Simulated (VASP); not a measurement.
Consider the following.

```
CeO2
1.0
    0.00000     2.68090     2.68090
    2.68090     0.00000     2.68090
    2.68090     2.68090     0.00000
Ce O
1 2
Direct
  0.00000   0.00000   0.00000
  0.25000   0.25000   0.25000
  0.75000   0.75000   0.75000
```

Level of theory: LDA (Ceperley-Alder, Perdew-Zunger), VASP's LDA PAW potentials (set 64) (plane waves; VASP 6.6.1). Settings: 600 eV cut-off, 10×10×10 Γ-centred mesh, Gaussian smearing of 0.050 eV, potentials Ce O.

Each row applies one change to this cell, which was relaxed at other settings and keeps the small stress of the first row; at a fixed cut-off the stress holds a Pulay part, so it need not integrate to ΔE exactly. Stress is in GPa, positive when the cell is compressed; gaps are those on the k-mesh, and 0.00 means metallic.

```json
[
 {"change": "none", "ΔE (meV/atom)": "0.0", "σxx": "0.03", "σyy": "0.03", "σzz": "0.03", "largest shear component, with its sign (GPa)": "0.00", "largest force (eV/Å)": "0.000", "gap (eV)": "1.96"},
 {"change": "uniaxial strain of +0.5 % along z", "ΔE (meV/atom)": "0.2", "σxx": "-0.60", "σyy": "-0.60", "σzz": "-1.85", "largest shear component, with its sign (GPa)": "0.00", "largest force (eV/Å)": "0.000", "gap (eV)": "1.95"},
 {"change": "uniaxial strain of -0.5 % along z", "ΔE (meV/atom)": "0.5", "σxx": "0.59", "σyy": "0.59", "σzz": "1.86", "largest shear component, with its sign (GPa)": "0.00", "largest force (eV/Å)": "0.000", "gap (eV)": "1.97"},
 {"change": "uniaxial strain of +1.0 % along z", "ΔE (meV/atom)": "1.2", "σxx": "-1.17", "σyy": "-1.17", "σzz": "-3.66", "largest shear component, with its sign (GPa)": "0.00", "largest force (eV/Å)": "0.000", "gap (eV)": "1.93"},
 {"change": "uniaxial strain of -1.0 % along z", "ΔE (meV/atom)": "1.8", "σxx": "1.24", "σyy": "1.24", "σzz": "3.79", "largest shear component, with its sign (GPa)": "0.00", "largest force (eV/Å)": "0.000", "gap (eV)": "1.98"},
 {"change": "uniaxial strain of +1.5 % along z", "ΔE (meV/atom)": "2.9", "σxx": "-1.79", "σyy": "-1.79", "σzz": "-5.50", "largest shear component, with its sign (GPa)": "0.00", "largest force (eV/Å)": "0.000", "gap (eV)": "1.92"},
 {"change": "uniaxial strain of -1.5 % along z", "ΔE (meV/atom)": "3.8", "σxx": "1.90", "σyy": "1.90", "σzz": "5.76", "largest shear component, with its sign (GPa)": "0.00", "largest force (eV/Å)": "0.000", "gap (eV)": "1.99"},
 {"change": "uniaxial strain of +2.0 % along z", "ΔE (meV/atom)": "5.3", "σxx": "-2.42", "σyy": "-2.42", "σzz": "-7.32", "largest shear component, with its sign (GPa)": "0.00", "largest force (eV/Å)": "0.000", "gap (eV)": "1.90"},
 {"change": "uniaxial strain of -2.0 % along z", "ΔE (meV/atom)": "6.7", "σxx": "2.59", "σyy": "2.59", "σzz": "7.77", "largest shear component, with its sign (GPa)": "0.00", "largest force (eV/Å)": "0.000", "gap (eV)": "2.00"},
 {"change": "uniaxial strain of +2.5 % along z", "ΔE (meV/atom)": "[?]", "σxx": "[?]", "σyy": "[?]", "σzz": "[?]", "largest shear component, with its sign (GPa)": "[?]", "largest force (eV/Å)": "[?]", "gap (eV)": "[?]"},
 {"change": "uniaxial strain of -2.5 % along z", "ΔE (meV/atom)": "[?]", "σxx": "[?]", "σyy": "[?]", "σzz": "[?]", "largest shear component, with its sign (GPa)": "[?]", "largest force (eV/Å)": "[?]", "gap (eV)": "[?]"},
 {"change": "uniaxial strain of +3.0 % along z", "ΔE (meV/atom)": "12.1", "σxx": "-3.28", "σyy": "-3.28", "σzz": "-10.54", "largest shear component, with its sign (GPa)": "0.00", "largest force (eV/Å)": "0.000", "gap (eV)": "1.85"},
 {"change": "uniaxial strain of -3.0 % along z", "ΔE (meV/atom)": "14.8", "σxx": "3.97", "σyy": "3.97", "σzz": "11.84", "largest shear component, with its sign (GPa)": "0.00", "largest force (eV/Å)": "0.000", "gap (eV)": "2.01"}
]
```

Problem. Fill in the missing entries.

Solution. 
- uniaxial strain of -2.5 % along z, ΔE (meV/atom): 10.3
- uniaxial strain of -2.5 % along z, σxx: 3.25
- uniaxial strain of -2.5 % along z, σyy: 3.25
- uniaxial strain of -2.5 % along z, σzz: 9.76
- uniaxial strain of -2.5 % along z, largest shear component, with its sign (GPa): 0.00
- uniaxial strain of -2.5 % along z, largest force (eV/Å): 0.000
- uniaxial strain of -2.5 % along z, gap (eV): 2.01
- uniaxial strain of +2.5 % along z, ΔE (meV/atom): 8.4
- uniaxial strain of +2.5 % along z, σxx: -2.81
- uniaxial strain of +2.5 % along z, σyy: -2.81
- uniaxial strain of +2.5 % along z, σzz: -8.91
- uniaxial strain of +2.5 % along z, largest shear component, with its sign (GPa): 0.00
- uniaxial strain of +2.5 % along z, largest force (eV/Å): 0.000
- uniaxial strain of +2.5 % along z, gap (eV): 1.87

Failed runs are left out, and for metals the shear rows, which the mesh's noise covers.

The compound is CeO2 in the fluorite structure. The run is not spin-polarised, so no magnetic state was tried.
